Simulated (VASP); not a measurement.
OSZICAR of a VASP run on ZrO$_{2}$ (space group Fm-3m):

File OSZICAR:
```
       N       E                     dE             d eps       ncg     rms          rms(c)
DAV:   1     0.209355368996E+03    0.20936E+03   -0.13702E+04  1280   0.154E+03
DAV:   2    -0.220943108486E+02   -0.23145E+03   -0.22202E+03  1656   0.416E+02
DAV:   3    -0.351947888913E+02   -0.13100E+02   -0.13034E+02  1912   0.928E+01
DAV:   4    -0.358115600471E+02   -0.61677E+00   -0.61612E+00  1816   0.156E+01
DAV:   5    -0.358222695985E+02   -0.10710E-01   -0.10709E-01  1696   0.194E+00    0.259E+01
DAV:   6    -0.300566449815E+02    0.57656E+01   -0.25582E+01  1496   0.453E+01    0.104E+01
DAV:   7    -0.300343535523E+02    0.22291E-01   -0.16762E+00  1816   0.993E+00    0.677E+00
DAV:   8    -0.299948033253E+02    0.39550E-01   -0.23873E-01  1480   0.481E+00    0.684E-01
DAV:   9    -0.299911663943E+02    0.36369E-02   -0.40616E-02  1648   0.149E+00    0.467E-01
DAV:  10    -0.299912989686E+02   -0.13257E-03   -0.32815E-03  1616   0.540E-01    0.275E-01
DAV:  11    -0.299915404269E+02   -0.24146E-03   -0.10997E-03  1704   0.369E-01    0.865E-02
DAV:  12    -0.299915516325E+02   -0.11206E-04   -0.36027E-04  1528   0.205E-01    0.968E-02
DAV:  13    -0.299915263685E+02    0.25264E-04   -0.89219E-05  1552   0.997E-02    0.324E-03
DAV:  14    -0.299915268520E+02   -0.48348E-06   -0.36998E-06  1560   0.155E-02
   1 F= -.29991527E+02 E0= -.29991527E+02  d E =-.170018E-19  mag=    -0.0000    -0.0000     0.0000
       N       E                     dE             ncg
       N       E                     dE             ncg
       N       E                     dE             ncg
```

Task: Which electronic solver shows in the log?

Result: It is blocked Davidson (ALGO = Normal, or the opening steps of other solvers). The INCAR had ALGO = Normal.

Task: How was spin treated?

Result: With non-collinear spinors: mag has three components.

Task: Can the final energy be trusted as converged?

Result: The run converged. It stopped with EDIFF = 1E-6, NELM = 100 (PBEsol GGA with spin-orbit coupling, plane waves, VASP's PBE PAW potentials (set 64)).

The structure comes from a computed database's ZrO2 entry (Fm-3m); how it stands against other phases isn't given here. It was relaxed first.
